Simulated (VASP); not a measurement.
# CBr₂ClF: self-consistent run

CBr₂ClF, molecule in box, 5 atoms in the cell. PBEsol; PAW potentials F, C, Cl, Br (PBE set).

What the run is for: energy.

## Input

INCAR:
```
GGA = PS ; ISMEAR = 0
SIGMA = 0.03 ; LWAVE = F
LCHARG = F ; ISIF = 0
PREC = Accurate ; LASPH = T
LREAL = F ; ALGO = Normal
EDIFF = 1E-6 ; NELM = 120
GGA_COMPAT = F ; ENCUT = 720
EFERMI = MIDGAP ; NELMDL = -8
```

KPOINTS:
```
k-points
0
Gamma
  1 1 1
```

POSCAR:
```
CBr2ClF
1.0
   12.0000000000      0.0000000000      0.0000000000
    0.0000000000     12.0000000000      0.0000000000
    0.0000000000      0.0000000000     12.0000000000
F C Cl Br
1 1 1 2
Direct
    0.5912000000      0.4045958300      0.5264625000
    0.4958083300      0.4580208300      0.5077208300
    0.4109666700      0.4459708300      0.6259625000
    0.4244250000      0.3905625000      0.3797041700
    0.5296833300      0.6129375000      0.4820875000
```

Commands:
```
cat potpaw_PBE.64/F/POTCAR potpaw_PBE.64/C/POTCAR potpaw_PBE.64/Cl/POTCAR potpaw_PBE.64/Br/POTCAR > POTCAR
mpirun -np 1 vasp_gam > vasp.out
```

## Result

- Gap on the mesh (eV): 4.166
- Fermi level (eV): -4.617

Levels at the zone centre (eV from the valence top there):

| 1 | 2 | 3 |
|---|---|---|
| -0.283 | 0.000 | 4.166 |

The largest force is 0.846 eV/A.

VASP 6.6.1 took 243 s on 1 core (Intel Xeon Platinum 8488C (Sapphire Rapids)), a shared host.
